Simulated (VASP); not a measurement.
Level of theory: PBEsol GGA, VASP's PBE PAW potentials (set 64) (plane waves; VASP).

VASP input:

**INCAR**
```
ALGO=Normal
EDIFF=1E-7
ENCUT=520
GGA=PS
ICHARG=11
ISMEAR=0
LASPH=.TRUE.
LCHARG=.FALSE.
LMAXMIX=6
LORBIT=11
LREAL=.FALSE.
LWAVE=.FALSE.
NELM=100
PREC=Accurate
SIGMA=0.05
SYSTEM=EuO
```

**POSCAR**
```
EuO
1
    0.0000000000     2.4488789181     2.4488789181
    2.4488789181     0.0000000000     2.4488789181
    2.4488789181     2.4488789181     0.0000000000
Eu O
1 1
Direct
  0.0000000000   0.0000000000   0.0000000000
  0.5000000000   0.5000000000   0.5000000000
```

File KPOINTS:
```
k-points along high-symmetry lines
15
Line-mode
Reciprocal
  0.000000   0.000000   0.000000 ! GAMMA
  0.500000   0.000000   0.500000 ! X

  0.500000   0.000000   0.500000 ! X
  0.625000   0.250000   0.625000 ! U

  0.375000   0.375000   0.750000 ! K
  0.000000   0.000000   0.000000 ! GAMMA

  0.000000   0.000000   0.000000 ! GAMMA
  0.500000   0.500000   0.500000 ! L

  0.500000   0.500000   0.500000 ! L
  0.500000   0.250000   0.750000 ! W

  0.500000   0.250000   0.750000 ! W
  0.500000   0.000000   0.500000 ! X
```

POTCAR, in this order: Eu_2 O (PBE.64 set). Program: vasp_std. Read from the step before: CHGCAR.

Output of the run:

OUTCAR:
```
 ion  position               nearest neighbor table
   1  0.000  0.000  0.000-   2 2.45   2 2.45   2 2.45   2 2.45   2 2.45   2 2.45
   2  0.500  0.500  0.500-   1 2.45   1 2.45   1 2.45   1 2.45   1 2.45   1 2.45
  LATTYP: Found a face centered cubic cell.
 ALAT       =     4.8977578362
 Subroutine PRICEL returns:
 Original cell was already a primitive cell.
 Subroutine GETGRP returns: Found 48 space group operations
The static configuration has the point symmetry O_h .
The dynamic configuration has the point symmetry O_h .
 Subroutine INISYM returns: Found 48 space group operations
   k-points           NKPTS =     90   k-points in BZ     NKDIM =     90   number of bands    NBANDS=     11
   number of dos      NEDOS =    301   number of ions     NIONS =      2
   total plane-waves  NPLWV =  21952
   dimension x,y,z NGX =    28 NGY =   28 NGZ =   28
   dimension x,y,z NGXF=    56 NGYF=   56 NGZF=   56
   ions per type =               1   1
   PREC   = accura    normal or accurate (medium, high low for compatibility)
   ISTART =      0    job   : 0-new  1-cont  2-samecut
   ICHARG =     11    charge: 1-file 2-atom 10-const
   ISPIN  =      1    spin polarized calculation?
   LNONCOLLINEAR =      F non collinear calculations
   LSORBIT =      F    spin-orbit coupling
   INIWAV =      1    electr: 0-lowe 1-rand  2-diag
   ENCUT  =  520.0 eV  38.22 Ry    6.18 a.u.   6.44  6.44  6.44*2*pi/ulx,y,z
...
```

OSZICAR:
```
       N       E                     dE             d eps       ncg     rms          rms(c)
DAV:   1     0.831323153178E+02    0.83132E+02   -0.62863E+03  2063   0.122E+03
DAV:   2    -0.364230966110E+01   -0.86775E+02   -0.81651E+02  2758   0.318E+02
DAV:   3    -0.120231264730E+02   -0.83808E+01   -0.73538E+01  3238   0.911E+01
DAV:   4    -0.121978343605E+02   -0.17471E+00   -0.17402E+00  3114   0.106E+01
DAV:   5    -0.121991066577E+02   -0.12723E-02   -0.12716E-02  2870   0.733E-01
DAV:   6    -0.121991249925E+02   -0.18335E-04   -0.18333E-04  2876   0.784E-02
DAV:   7    -0.121991252553E+02   -0.26283E-06   -0.26284E-06  2961   0.904E-03
DAV:   8    -0.121991252582E+02   -0.28926E-08   -0.28920E-08  2057   0.852E-04
   1 F= -.12199125E+02 E0= -.12199125E+02  d E =-.366640E-16
```

**OUTCAR**
```
 val. band max:        1.6618128472   @ k =   0.5000   0.0000   0.5000

 cond. band min:       4.1228601682   @ k =   0.5000   0.0000   0.5000



 k-point     1 :       0.0000    0.0000    0.0000
  band No.  band energies     occupation
      1     -13.7895      2.00000
      2     -12.4401      2.00000
      3     -12.4401      2.00000
      4     -12.4401      2.00000
      5       1.5426      2.00000
      6       1.5426      2.00000
      7       1.5426      2.00000
      8       6.2907      0.00000
      9       7.6334      0.00000
     10       7.6334      0.00000
     11       7.6334      0.00000

 k-point     2 :       0.0357    0.0000    0.0357
  band No.  band energies     occupation
      1     -13.8731      2.00000
      2     -12.4486      2.00000
      3     -12.4486      2.00000
      4     -12.3536      2.00000
      5       1.4198      2.00000
      6       1.5350      2.00000
      7       1.5350      2.00000
      8       6.3889      0.00000
      9       7.5491      0.00000
     10       7.7063      0.00000
     11       7.7063      0.00000

 k-point     3 :       0.0714    0.0000    0.0714
  band No.  band energies     occupation
      1     -14.0681      2.00000
      2     -12.4735      2.00000
      3     -12.4735      2.00000
      4     -12.1521      2.00000
      5       1.1047      2.00000
      6       1.5147      2.00000
      7       1.5147      2.00000
      8       6.6405      0.00000
      9       7.3168      0.00000
     10       7.9210      0.00000
     11       7.9210      0.00000

 k-point     4 :       0.1071    0.0000    0.1071
  band No.  band energies     occupation
      1     -14.2966      2.00000
      2     -12.5134      2.00000
      3     -12.5134      2.00000
      4     -11.9246      2.00000
      5       0.7077      2.00000
      6       1.4883      2.00000
      7       1.4883      2.00000
      8       6.9666      0.00000
      9       6.9831      0.00000
     10       8.2655      0.00000
...
```

The 4f electrons are frozen in the core of the lanthanide potential, so 4f levels, which can set the real gap, and their magnetism are missing. The density is held fixed in this step, so its total energy and stress have no physical meaning.

The compound is EuO in the rock salt structure. It was relaxed first, which changed the volume by -13 %.
